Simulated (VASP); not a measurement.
A run of VASP 6.6.1 is set up as follows.

File INCAR:

```
SYSTEM = LuBPt2Rh3S4
PREC     = Accurate       ! precision mode
ENCUT    = 520            ! plane-wave cutoff, eV
EDIFF    = 1E-7           ! SCF threshold, eV
ISMEAR   = 0              ! smearing method
SIGMA    = 0.1            ! smearing width, eV
LREAL    = .FALSE.        ! projectors in reciprocal space
LASPH    = .TRUE.         ! aspherical terms in the spheres
NELM     = 100            ! most SCF steps
ALGO     = Fast           ! electronic algorithm
ISIF     = 2              ! what is computed and relaxed
LWAVE    = .FALSE.        ! write WAVECAR
LCHARG   = .TRUE.         ! write CHGCAR
GGA      = PS             ! functional
LELF     = .TRUE.         ! ELF
LVHAR    = .TRUE.       
NBANDS   = 70             ! bands
```

File KPOINTS:

```
Automatic mesh
0
G
  3 4 2
  0 0 0
```

Contents of POSCAR:

```
LuBPt2Rh3S4
1.0
    4.6781790000     -0.1331740000      0.0037270000
   -0.1116180000      3.7851830000      0.0007000000
    0.0088840000      0.0019900000     10.8656340000
Pt S Rh B Lu
2 4 3 1 1
Direct
    0.2125723058      1.0071866958      0.0533394289
    0.1739752752      0.4633240579      0.3314752059
    0.5095913133      0.4736658098      0.0942424701
    0.4313464021      0.9799778744      0.4213744350
    0.9496708877     -0.0844640033      0.2382815123
    0.8150142394      0.4315412169      0.4754916614
    0.0952118203      0.4095999556      0.6688191803
    0.4856264061      0.4577215197      0.8834653059
    0.0234835757      0.8426112743      0.8334325129
   -0.1337770917      0.3952427684      0.8287244828
    0.5170251977      0.9552198348      0.6640370358
```

Potentials or basis: VASP PAW PBE potentials, release 64 (Pt, S, Rh_pv, B, Lu).

The run is started by

```bash
$ cat potpaw_PBE.64/Pt/POTCAR potpaw_PBE.64/S/POTCAR potpaw_PBE.64/Rh_pv/POTCAR potpaw_PBE.64/B/POTCAR potpaw_PBE.64/Lu/POTCAR > POTCAR
$ mpirun -np 1 vasp_std > vasp.out
```

Task: Estimate the pressure.

Result: -1.8 GPa.

Task: What does it give for the largest force?

Result: 5.884 eV/Å.

Task: Estimate the band gap on the k mesh.

Result: None (metal or under the smearing width).

Forces in eV/Å, atoms in the order of the input:
```
Pt   0.223 -1.102  0.648
Pt   0.261 -0.658  0.231
S   -0.613  0.794 -0.205
S   -0.562  0.151 -0.773
S    0.218  0.658 -1.334
S    0.952  0.135  2.319
Rh  -0.733 -1.049 -2.627
Rh  -1.339 -0.437  0.451
Rh   0.947  5.645  1.362
B   -0.410 -3.747 -0.296
Lu   1.056 -0.389  0.224
```

Caveat: the k mesh is coarse (spacing up to 0.45 Å⁻¹), so the values aren't converged; the PAW data sets were made with another functional, which shifts forces and pressure a little. Spin-orbit coupling is left out, which matters for the levels of Lu, Pt.

The PBEsol single point behind this (11 atoms in its input) took 18 min on one MPI rank of Intel Xeon Platinum 8488C (Sapphire Rapids). The host was shared with other jobs.
